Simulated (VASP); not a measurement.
Crystal: Sn2H3Br.

```xyz
6
Lattice="5.5949 0.0000 0.0000 -2.7974 4.8453 0.0000 0.0000 0.0000 4.2733" Properties=species:S:1:pos:R:3 pbc="T T T"
Sn    0.0000    3.2302    0.0000
Sn    2.7974    1.6151    0.0000
H     2.7974    0.0000    2.1366
H    -1.3987    2.4227    2.1366
H     1.3987    2.4227    2.1366
Br    0.0000    0.0000    0.0000
```

The cell was built by a generator and needn't be a form met in nature.

| Item | Value |
| --- | --- |
| Program | VASP 6.6.1 |
| Task | relaxation of cell and atoms |
| Functional | PBE |
| Potentials or basis | VASP PAW PBE potentials, release 64 (Sn_d, H, Br) |
| Cutoff | 520 eV |
| k mesh | 3 × 3 × 3 |
| Occupations | gaussian, width 0.15 eV |
| Spin | no spin polarisation |

At the start: pressure -3.8 GPa; volume 19.31 Å³/atom.

**Question.** How do energy, volume and symmetry change on relaxing?

**Answer.** Over 9 steps the energy falls by 231.6 meV/atom and the volume is 16.08 Å³/atom (-16.7 %); space group P6/mmm (No. 191, to 0.05 Å).

Step by step:
```
step  energy change (eV)  largest force (eV/Å)  pressure (GPa)  volume (Å³)
   1              0.0000                0.0000           -3.84       115.84
   2             -0.4905                0.0000           -3.05       108.11
   3             -1.0877                0.0000            8.65        85.06
   4             -1.1206                0.0000           -0.75        97.13
   5             -1.2969                0.0000            2.90        91.08
   6             -1.2991                0.0000            3.43        89.93
   7             -1.3414                0.0000            1.88        93.63
   8             -1.3584                0.0000            2.10        92.36
   9             -1.3896                0.0000           -0.22        96.46
```

Final structure:
```
CELL_PARAMETERS angstrom
5.75862 0.00000 0.00000
-2.87931 4.98711 0.00000
0.00000 0.00000 3.35885
ATOMIC_POSITIONS crystal
Sn 0.33333 0.66667 0.00000
Sn 0.66667 0.33333 0.00000
H 0.50000 0.00000 0.50000
H 0.00000 0.50000 0.50000
H 0.50000 0.50000 0.50000
Br 0.00000 0.00000 0.00000
```

Caveat: the k mesh is coarse (spacing up to 0.49 Å⁻¹), so the values aren't converged; the volume moved by over 15 % at a fixed basis, so the end points are rough; the relaxation stopped at a loose force limit of 0.08 eV/Å, so its end isn't a converged minimum.

Time and hardware: the PBE cell relaxation behind this (6 atoms in its input) needed 31 s of wall time on 2 MPI ranks of Intel Xeon Platinum 8559C (Emerald Rapids). Launch command: `mpirun -np 2 vasp_std > vasp.out`. The host was shared with other jobs, which can slow a run.
